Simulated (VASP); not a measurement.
# Whole or split: adsorption on zinc-blende SiC(110)

Do small molecules bind whole or split on this face, and how strongly? Model: zinc-blende SiC(110), 2 x 1, eight layers.

Method: PBE with D3(BJ); plane waves and PAW (Si, C), in the first sound run; inputs show where later runs differ, in VASP 6.6.1.

## 1. The structure

The cell holds 32 atoms: 16 Si and 16 C. Cell: a = 6.191 Å, b = 4.377 Å, c = 24.834 Å, α = 90.0°, β = 90.0°, γ = 90.0°. It derives from SiC. Vacuum lies along c.

## 2. Relax the state, PBE

State “clean”: the free atoms relax.

Level: PBE with D3(BJ); plane waves and PAW (Si, C).

Contents of INCAR:

```
SYSTEM = SiC
PREC = Normal
ENCUT = 400
EDIFF = 1E-05
NELM = 120
ISMEAR = 0
SIGMA = 0.05
LREAL = Auto
ALGO = Fast
GGA = PE
IVDW = 12
NBANDS = 88
LASPH = .TRUE.
LORBIT = 11
LWAVE = .FALSE.
LCHARG = .FALSE.
NCORE = 4
IBRION = 2
NSW = 90
ISIF = 2
EDIFFG = -0.04
POTIM = 0.4
MAXMIX = 40
IDIPOL = 3
LDIPOL = .TRUE.
DIPOL = 0.5 0.5 0.5
ISYM = 0
```

Contents of POSCAR:

```
SiC
1.0
    6.1906350170      0.0000000000      0.0000000000
    0.0000000000      4.3774400000      0.0000000000
    0.0000000000      0.0000000000     24.8336112790
Si C
16 16
Direct
    0.0000000000      0.0000000000      0.2818760400
    0.0000000000      0.0000000000      0.4065183030
    0.0000000000      0.0000000000      0.5311605660
    0.0000000000      0.0000000000      0.6558028290
    0.5000000000      0.0000000000      0.2818760400
    0.5000000000      0.0000000000      0.4065183030
    0.5000000000      0.0000000000      0.5311605660
    0.5000000000      0.0000000000      0.6558028290
    0.2500000000      0.5000000000      0.3441971710
    0.2500000000      0.5000000000      0.4688394340
    0.2500000000      0.5000000000      0.5934816970
    0.2500000000      0.5000000000      0.7181239600
    0.7500000000      0.5000000000      0.3441971710
    0.7500000000      0.5000000000      0.4688394340
    0.7500000000      0.5000000000      0.5934816970
    0.7500000000      0.5000000000      0.7181239600
    0.2500000000      0.2500000000      0.2818760400
    0.2500000000      0.2500000000      0.4065183030
    0.2500000000      0.2500000000      0.5311605660
    0.2500000000      0.2500000000      0.6558028290
    0.7500000000      0.2500000000      0.2818760400
    0.7500000000      0.2500000000      0.4065183030
    0.7500000000      0.2500000000      0.5311605660
    0.7500000000      0.2500000000      0.6558028290
    0.0000000000      0.7500000000      0.3441971710
    0.0000000000      0.7500000000      0.4688394340
    0.0000000000      0.7500000000      0.5934816970
    0.0000000000      0.7500000000      0.7181239600
    0.5000000000      0.7500000000      0.3441971710
    0.5000000000      0.7500000000      0.4688394340
    0.5000000000      0.7500000000      0.5934816970
    0.5000000000      0.7500000000      0.7181239600
```

Contents of KPOINTS:

```
Automatic mesh
0
Monkhorst-Pack
2 2 1
0 0 0
```

Potentials, in the order of the species: Si and C (PBE family, release 64).

Started as:

```sh
$ mpirun -np 4 vasp_std
```

The log of the run:

```text
[banner, memory and clock lines left out]
running    4 mpi-ranks, on    1 nodes
[...]
LDA part: xc-table for (Slater+PW92), standard interpolation
 POSCAR, INCAR and KPOINTS ok, starting setup
[...]
entering main loop
       N       E                     dE             d eps       ncg     rms          rms(c)
DAV:   1     0.621613418759E+03    0.62161E+03   -0.46081E+04   352   0.988E+02
DAV:   2    -0.170361717895E+03   -0.79198E+03   -0.75440E+03   472   0.234E+02
DAV:   3    -0.256911921189E+03   -0.86550E+02   -0.85112E+02   432   0.761E+01
DAV:   4    -0.261391307142E+03   -0.44794E+01   -0.44631E+01   480   0.187E+01
[...]
RMM:  20    -0.229006968306E+03   -0.73554E-04   -0.87326E-06   212   0.470E-03    0.227E-03
RMM:  21    -0.229007025527E+03   -0.57221E-04   -0.78334E-06   189   0.400E-03    0.139E-03
RMM:  22    -0.229007027550E+03   -0.20234E-05   -0.10808E-06   134   0.245E-03
   1 F= -.23705837E+03 E0= -.23705837E+03  d E =-.237058E+03
[... from here on, the cycles between the ionic steps are left out ...]
   2 F= -.23886339E+03 E0= -.23886339E+03  d E =-.180501E+01
   3 F= -.23905650E+03 E0= -.23905650E+03  d E =-.199813E+01
   4 F= -.23956903E+03 E0= -.23956903E+03  d E =-.512522E+00
   5 F= -.23958547E+03 E0= -.23958547E+03  d E =-.528969E+00
   6 F= -.23966189E+03 E0= -.23966189E+03  d E =-.764181E-01
   7 F= -.23966235E+03 E0= -.23966235E+03  d E =-.768794E-01
   8 F= -.23968927E+03 E0= -.23968927E+03  d E =-.269140E-01
   9 F= -.23969286E+03 E0= -.23969286E+03  d E =-.305052E-01
  10 F= -.23971493E+03 E0= -.23971493E+03  d E =-.220769E-01
  11 F= -.23972064E+03 E0= -.23972064E+03  d E =-.277805E-01
  12 F= -.23973554E+03 E0= -.23973554E+03  d E =-.148986E-01
  13 F= -.23974420E+03 E0= -.23974420E+03  d E =-.235667E-01
  14 F= -.23974909E+03 E0= -.23974909E+03  d E =-.488628E-02
  15 F= -.23974963E+03 E0= -.23974963E+03  d E =-.542288E-02
  16 F= -.23975141E+03 E0= -.23975141E+03  d E =-.178555E-02
  17 F= -.23975153E+03 E0= -.23975153E+03  d E =-.190736E-02
  18 F= -.23975270E+03 E0= -.23975270E+03  d E =-.116455E-02
 trial-energy change:   -0.001165  1 .order   -0.001112   -0.001804   -0.000420
 step:   1.3837(harm=  1.4584)  dis= 0.00284  next Energy=  -239.752749 (dE=-0.121E-02)
 reached required accuracy - stopping structural energy minimisation
```

Wall time 4 min (4 MPI ranks of AMD EPYC 7R43, shared host); peak memory 0.73 GiB.

Lines that name or quote the potential files are left out of all logs, and their timing lines are given in words.

OUTCAR, selected parts (step 2):

```text
 Edisp (eV)   -8.18679

 Edisp (eV)   -8.18885

  Total      -9.96064    -0.90258    -3.29826     0.00276    -0.14603     0.00029
  in kB     -23.71387    -2.14882    -7.85237     0.00656    -0.34766     0.00070
  external pressure =      -11.24 kB  Pullay stress =        0.00 kB

 POSITION                                       TOTAL-FORCE (eV/Angst)
 -----------------------------------------------------------------------------------
      0.00000      0.19278      7.28906        -0.000256     -0.018550     -0.009246
      0.00000      4.36470     10.11960        -0.000022      0.010148      0.014051
      6.19063      4.35490     13.18687         0.000047      0.015862      0.022402
      0.00000      4.35767     16.30954        -0.000138     -0.009231      0.004828
      3.09533      0.19278      7.28906        -0.000685     -0.018993     -0.009004
      3.09532      4.36470     10.11960         0.000000      0.010110      0.013946
      3.09532      4.35489     13.18687        -0.000052      0.015934      0.022356
      3.09532      4.35767     16.30954        -0.000137     -0.009291      0.004993
      1.54766      2.16624      8.52492         0.000005     -0.014697     -0.002758
      1.54766      2.16510     11.64583        -0.000029      0.019902     -0.006446
      1.54766      2.17747     14.71317        -0.000103      0.007880     -0.011715
      1.54769      2.38528     17.54406        -0.001729     -0.018011      0.008108
      4.64298      2.16624      8.52492        -0.000093     -0.014632     -0.002692
      4.64297      2.16510     11.64584         0.000039      0.019950     -0.006494
[...]
-----------------------------------------------------------------------------------
    total drift:                               -0.000097      0.012720     -0.029154

  FREE ENERGIE OF THE ION-ELECTRON SYSTEM (eV)
  ---------------------------------------------------
  free  energy   TOTEN  =      -239.7526991425 eV

  energy  without entropy=     -239.7526991425  energy(sigma->0) =     -239.75269914

 reached required accuracy - stopping structural energy minimisation

[... 3 further parts left out ...]
[key lines of the parts left out:]
E-fermi :   1.3842
```

This run gave:

| Quantity | Value |
| --- | --- |
| energy(sigma→0) of the program | -239.7527 eV |
| ionic steps | 18 |

## 3. Potential of the state, PBE

State “clean”: a tighter run that also writes the potential.

Level: PBE with D3(BJ); plane waves and PAW (Si, C).

Contents of INCAR:

```
SYSTEM = SiC
PREC = Normal
ENCUT = 400
EDIFF = 1E-06
NELM = 120
ISMEAR = 0
SIGMA = 0.05
LREAL = Auto
ALGO = Fast
GGA = PE
IVDW = 12
NBANDS = 88
LASPH = .TRUE.
LORBIT = 11
LWAVE = .FALSE.
LCHARG = .TRUE.
NCORE = 4
IDIPOL = 3
LDIPOL = .TRUE.
DIPOL = 0.5 0.5 0.5
LVHAR = .TRUE.
LVACPOTAV = .TRUE.
NEDOS = 1500
```

Contents of POSCAR:

```
SiC
1.0
    6.1906350170      0.0000000000      0.0000000000
    0.0000000000      4.3774400000      0.0000000000
    0.0000000000      0.0000000000     24.8336112790
Si C
16 16
Direct
    0.0000003298      0.0440383723      0.2935159412
    0.0000000310      0.9970893714      0.4074959506
    0.9999998197      0.9948498074      0.5310087949
    0.0000005489      0.9954833628      0.6567524813
    0.5000019886      0.0440402762      0.2935157811
    0.4999997846      0.9970894529      0.4074960390
    0.5000000088      0.9948494965      0.5310088187
    0.5000003737      0.9954830758      0.6567524730
    0.2499998480      0.4948656194      0.3432815054
    0.2499999330      0.4946037381      0.4689545217
    0.2500001876      0.4974306668      0.5924698284
    0.2500052107      0.5449036818      0.7064642164
    0.7500000793      0.4948651732      0.3432814395
    0.7499997951      0.4946035576      0.4689545704
    0.7499998695      0.4974307207      0.5924697466
    0.7500046497      0.5449045667      0.7064642807
    0.2499994284      0.2381524441      0.2839064832
    0.2499999813      0.2472006176      0.4070391203
    0.2499998986      0.2442574985      0.5310664549
    0.2499997256      0.2386062689      0.6555265314
    0.7499975515      0.2381512858      0.2839066000
    0.7499995659      0.2472005323      0.4070391675
    0.7499997510      0.2442575473      0.5310664859
    0.7499995114      0.2386061005      0.6555264698
    0.9999999097      0.7380256961      0.3444969832
    0.9999998067      0.7441357021      0.4689200901
    0.9999995797      0.7475690470      0.5929730614
    0.9999979370      0.7387912289      0.7161278467
    0.4999994844      0.7380248241      0.3444971177
    0.4999999637      0.7441354402      0.4689200991
    0.4999999474      0.7475689125      0.5929730551
    0.4999954995      0.7387859146      0.7161280449
```

KPOINTS is that of step 2.

Started as:

```sh
$ mpirun -np 4 vasp_std
```

The log of the run:

```text
[... set-up lines as in an earlier step ...]
 entering main loop
       N       E                     dE             d eps       ncg     rms          rms(c)
DAV:   1     0.644439386651E+03    0.64444E+03   -0.46321E+04   176   0.989E+02
DAV:   2    -0.172528667627E+03   -0.81697E+03   -0.77959E+03   248   0.239E+02
DAV:   3    -0.260386784453E+03   -0.87858E+02   -0.86629E+02   224   0.769E+01
DAV:   4    -0.264537387054E+03   -0.41506E+01   -0.41409E+01   248   0.182E+01
[...]
RMM:  22    -0.231563868225E+03   -0.20991E-05   -0.90133E-07   148   0.176E-03    0.548E-04
RMM:  23    -0.231563870954E+03   -0.27291E-05   -0.47772E-07   141   0.143E-03    0.576E-04
RMM:  24    -0.231563871101E+03   -0.14674E-06   -0.94909E-08    85   0.750E-04
 -----------------------------------------------------------------------------
|                                                                             |
|           W    W    AA    RRRRR   N    N  II  N    N   GGGG   !!!           |
|           W    W   A  A   R    R  NN   N  II  NN   N  G    G  !!!           |
|           W    W  A    A  R    R  N N  N  II  N N  N  G       !!!           |
|           W WW W  AAAAAA  RRRRR   N  N N  II  N  N N  G  GGG   !            |
|           WW  WW  A    A  R   R   N   NN  II  N   NN  G    G                |
|           W    W  A    A  R    R  N    N  II  N    N   GGGG   !!!           |
|                                                                             |
|     Did not find any points to average over, which means that no vacuum     |
|     field-free region was found. Please increase the size of  your cell     |
|     in the dimension of the dipole correction to obtain accurate            |
|     workfunction values.                                                    |
|                                                                             |
 -----------------------------------------------------------------------------

   1 F= -.23975272E+03 E0= -.23975272E+03  d E =-.116420E-11
```

Wall time 22 s (4 MPI ranks); peak memory 0.68 GiB; 82 s of CPU time.

From OUTCAR (step 3):

```text
  LATTYP: Found a simple orthorhombic cell.
 ALAT       =     4.3774400000
 B/A-ratio  =     1.4142135625
 C/A-ratio  =     5.6730900433

 Subroutine GETGRP returns: Found  2 space group operations
 (whereof  2 operations were pure point group operations)

The static configuration has the point symmetry C_1h.

 Found      1 irreducible k-points:

   k-points           NKPTS =      1   k-points in BZ     NKDIM =      1   number of bands    NBANDS=     88

   dimension x,y,z NGX =    30 NGY =   24 NGZ =  126
   dimension x,y,z NGXF=    60 NGYF=   48 NGZF=  252

   ENCUT  =  400.0 eV  29.40 Ry    5.42 a.u.  10.10  7.14 40.50*2*pi/ulx,y,z

   NELECT =     128.0000    total number of electrons

 dipolmoment           0.000000      0.000000      0.000876 electrons x Angstroem

 E-fermi :   1.3676

 k-point     1 :       0.2500    0.2500    0.0000
  band No.  band energies     occupation
    ...
     60       0.3321      2.00000
     61       1.0387      2.00000
     62       1.0653      2.00000
     63       1.0789      2.00000
     64       1.1232      2.00000
     65       2.9323      0.00000
     66       2.9397      0.00000
     67       3.8048      0.00000
     68       4.0017      0.00000
     69       4.2831      0.00000
    ...

 Edisp (eV)   -8.18885

  Total      -9.94874    -0.90622    -3.28218     0.00000    -0.14709     0.00000
  in kB     -23.68556    -2.15749    -7.81407     0.00000    -0.35019     0.00000
  external pressure =      -11.22 kB  Pullay stress =        0.00 kB

 POSITION                                       TOTAL-FORCE (eV/Angst)
 -----------------------------------------------------------------------------------
      0.00000      0.19278      7.28906         0.000000     -0.019468     -0.008968
      0.00000      4.36470     10.11960         0.000000      0.009737      0.013020
      6.19063      4.35490     13.18687         0.000000      0.015825      0.022174
      0.00000      4.35767     16.30954         0.000000     -0.008663      0.004837
      3.09533      0.19278      7.28906         0.000000     -0.019468     -0.008968
      3.09532      4.36470     10.11960         0.000000      0.009737      0.013020
      3.09532      4.35489     13.18687         0.000000      0.015825      0.022174
      3.09532      4.35767     16.30954         0.000000     -0.008663      0.004837
      1.54766      2.16624      8.52492         0.000000     -0.014459     -0.003125
      1.54766      2.16510     11.64583         0.000000      0.019841     -0.006272
      1.54766      2.17747     14.71317         0.000000      0.007536     -0.010874
      1.54769      2.38528     17.54406         0.000000     -0.019062      0.007330
      4.64298      2.16624      8.52492         0.000000     -0.014459     -0.003125
      4.64297      2.16510     11.64584         0.000000      0.019841     -0.006272
      4.64298      2.17747     14.71316         0.000000      0.007536     -0.010874
      4.64301      2.38529     17.54406        -0.000000     -0.019062      0.007330
      1.54766      1.04250      7.05042        -0.000000     -0.002890      0.023198
      1.54766      1.08211     10.10825         0.000000     -0.015839     -0.006085
      1.54766      1.06922     13.18830         0.000000      0.023721     -0.029828
      1.54766      1.04448     16.27909         0.000000     -0.000778     -0.022133
      4.64296      1.04249      7.05043         0.000000     -0.002890      0.023198
      4.64297      1.08211     10.10825         0.000000     -0.015839     -0.006085
      4.64297      1.06922     13.18830         0.000000      0.023721     -0.029828
      4.64297      1.04448     16.27909         0.000000     -0.000778     -0.022133
      6.19063      3.23066      8.55510         0.000000     -0.004138      0.020524
      6.19063      3.25741     11.64498         0.000000      0.017821      0.023166
      6.19063      3.27244     14.72566         0.000000     -0.012243     -0.003246
      6.19062      3.23401     17.78404        -0.000000      0.003059     -0.023718
      3.09531      3.23066      8.55511         0.000000     -0.004138      0.020524
      3.09532      3.25741     11.64498         0.000000      0.017821      0.023166
      3.09532      3.27244     14.72566         0.000000     -0.012243     -0.003246
      3.09529      3.23399     17.78405        -0.000000      0.003059     -0.023718
 -----------------------------------------------------------------------------------
    total drift:                                0.029471      0.013983     -0.030820

  FREE ENERGIE OF THE ION-ELECTRON SYSTEM (eV)
  ---------------------------------------------------
  free  energy   TOTEN  =      -239.7527248862 eV

  energy  without entropy=     -239.7527248862  energy(sigma->0) =     -239.75272489

 vacuum level on the upper side and lower side of the slab         6.939         6.933

 total charge
# of ion       s       p       d       tot
------------------------------------------
    1        0.753   0.946   0.000   1.699
    2        0.709   0.954   0.000   1.663
    3        0.709   0.966   0.000   1.675
    4        0.704   0.956   0.000   1.659
    5        0.753   0.946   0.000   1.699
    6        0.709   0.954   0.000   1.663
    7        0.709   0.966   0.000   1.675
    8        0.704   0.956   0.000   1.659
    9        0.704   0.956   0.000   1.660
   10        0.709   0.967   0.000   1.676
   11        0.709   0.954   0.000   1.663
   12        0.753   0.947   0.000   1.700
   13        0.704   0.956   0.000   1.660
   14        0.709   0.967   0.000   1.676
   15        0.709   0.954   0.000   1.663
   16        0.753   0.947   0.000   1.700
   17        0.863   1.651   0.000   2.513
   18        0.843   1.692   0.000   2.535
   19        0.841   1.701   0.000   2.542
   20        0.850   1.697   0.000   2.548
   21        0.863   1.651   0.000   2.513
   22        0.843   1.692   0.000   2.535
   23        0.841   1.701   0.000   2.542
   24        0.850   1.697   0.000   2.548
   25        0.850   1.697   0.000   2.548
   26        0.841   1.700   0.000   2.542
   27        0.843   1.692   0.000   2.534
   28        0.863   1.651   0.000   2.514
   29        0.850   1.697   0.000   2.548
   30        0.841   1.700   0.000   2.542
   31        0.843   1.692   0.000   2.534
   32        0.863   1.651   0.000   2.514
--------------------------------------------------
tot         25.088  42.252   0.000  67.340

[... 1 part as in an earlier step ...]

[... 3 further parts left out ...]
```

Numbers from this step:

| Property | Result |
| --- | --- |
| energy(sigma→0) of the program | -239.7527 eV |

(Part 1 of 3 ends here.)

[Lines on the potential files, build, host, timing and source positions are cut from VASP's logs without a mark.]

[Logs are printed without paths, hosts, clocks, repeated set-up lines and the standing remarks that a program may print on its own settings, such as how far it seeks lower states.]

[Hosts, paths, dates, database ids (printed as entryN), source tags and the programs' standing remarks are cut or masked in the printed files.]

[In band tables of VASP the shares of atoms and orbitals are scaled to a sum of 1 inside the atoms' spheres.]
